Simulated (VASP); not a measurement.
Method: PBE GGA, VASP's PBE PAW potentials (set 64) (plane waves; VASP).

VASP ran on this input.

File KPOINTS:
```
Automatic mesh
0
Gamma
3 3 1
0 0 0
```

File POSCAR:
```
Sn in layer 2 of a Ge(100) film
1.0
  8.1458700000   0.0000000000   0.0000000000
  0.0000000000   8.1458700000   0.0000000000
  0.0000000000   0.0000000000  31.3220000000
Ge Sn H
43 1 16
Direct
  0.9979981934   0.0000492113   0.2702754280
  0.2498977319   0.0000939018   0.3142620594
  0.2497178752   0.2482697399   0.3608231667
  0.0004257569   0.2495497137   0.4070003354
  0.9996110518   0.9999173160   0.4530980207
  0.2500324373   0.9998682991   0.4988624050
  0.2504163306   0.2503547181   0.5450054916
  0.0010405072   0.2503657857   0.5912478085
  0.9966124250   0.0000738244   0.6367726904
  0.2501609609   0.2693330509   0.7354251226
  0.9999949864   0.4999957897   0.2712119896
  0.2497659625   0.4999756946   0.3159692835
  0.2497867338   0.7518257495   0.3608333910
  0.0005212608   0.7500358150   0.4070431368
  0.0005420388   0.4997775337   0.4528255706
  0.2501307292   0.4998613440   0.4986975208
  0.2502484748   0.7493447684   0.5450087815
  0.0005792635   0.7499313972   0.5911948025
  0.0006136420   0.5000980072   0.6377774805
  0.2499654335   0.5002257543   0.6846946163
  0.2503832460   0.7311481541   0.7353103615
  0.5016733477   0.9999415698   0.2702423446
  0.7498571035   0.9994705869   0.3157408194
  0.7499410791   0.2493151167   0.3615147107
  0.4991308875   0.2494750511   0.4070109379
  0.5005884151   0.9998583405   0.4531444389
  0.7501057543   0.0002050287   0.4992955308
  0.7504558838   0.2517609959   0.5451520023
  0.4999081814   0.2505341905   0.5911921260
  0.5036868964   0.0003519761   0.6367398227
  0.7505658165   0.0001459082   0.6820120727
  0.7502585985   0.2469973692   0.7272551544
  0.4994645069   0.4999750563   0.2712547671
  0.7497531272   0.4996204463   0.3159053597
  0.7500204509   0.7496196887   0.3614920190
  0.4992079015   0.7502293781   0.4070200217
  0.4998985420   0.4998020065   0.4526592293
  0.7499911260   0.5001850077   0.4986207373
  0.7502539854   0.7487557991   0.5451433239
  0.4996191169   0.7498703539   0.5912315109
  0.4996762023   0.5002091969   0.6377920467
  0.7501624400   0.5000133426   0.6833694954
  0.7504483287   0.7527487126   0.7272096432
  0.2506425318   0.0007335851   0.6895154974
  0.9985360314   0.1509252801   0.2402430803
  0.9987559837   0.8491763751   0.2402143606
  0.4007571657   0.2800280490   0.7655999835
  0.0987205540   0.2792053332   0.7655531902
  0.9997721107   0.6501554668   0.2408785411
  0.9999713788   0.3499048201   0.2408288098
  0.4010168968   0.7211209045   0.7655666267
  0.0992998125   0.7220573080   0.7654067675
  0.5015573535   0.1509467973   0.2402421955
  0.5013272228   0.8490939270   0.2401991416
  0.8997375738   0.2438283721   0.7578980839
  0.5999454179   0.2427337900   0.7576093746
  0.5002538185   0.6500996877   0.2409074435
  0.5000635287   0.3499665622   0.2408623461
  0.8997629759   0.7560869912   0.7578200591
  0.6004499105   0.7572110598   0.7575939213
```

### INCAR
```
SIGMA = 0.05
NELMIN = 4
ISMEAR = 0   ! Gaussian
ENCUT = 450   ! plane-wave cut-off (eV)
LASPH = .TRUE.
LWAVE = .TRUE.
LMAXMIX = 4
ALGO = Normal   ! blocked Davidson
ISIF = 2
EDIFFG = -0.03   ! ionic stop
IBRION = 2
DIPOL = 0.5 0.5 0.5
LREAL = Auto   ! projection in real space or not
SYMPREC = 1E-4
LCHARG = .FALSE.
GGA = PE   ! PBE
SYSTEM = Sn in layer 2 of a Ge(100) film
NSW = 120   ! most ionic steps
IDIPOL = 3
NELM = 100
PREC = Normal
EDIFF = 1E-5   ! SCF stop (eV)
LDIPOL = .TRUE.
```

POTCAR, in this order: Ge Sn H (PBE.64 set). Program: vasp_std.

### Question
What will the output report for the number of irreducible k-points (NKPTS), largest plane-wave count, number of space-group operations, FFT grid (NGX, NGY, NGZ)?

### Answer

```json
{
  "number of irreducible k-points (NKPTS)": "5",
  "largest_plane_wave_count": "45112",
  "number_of_space_group_operations": "1",
  "FFT grid (NGX, NGY, NGZ)": "42 × 42 × 168"
}
```

The cell is a thin slab with vacuum, built from Ge (diamond).
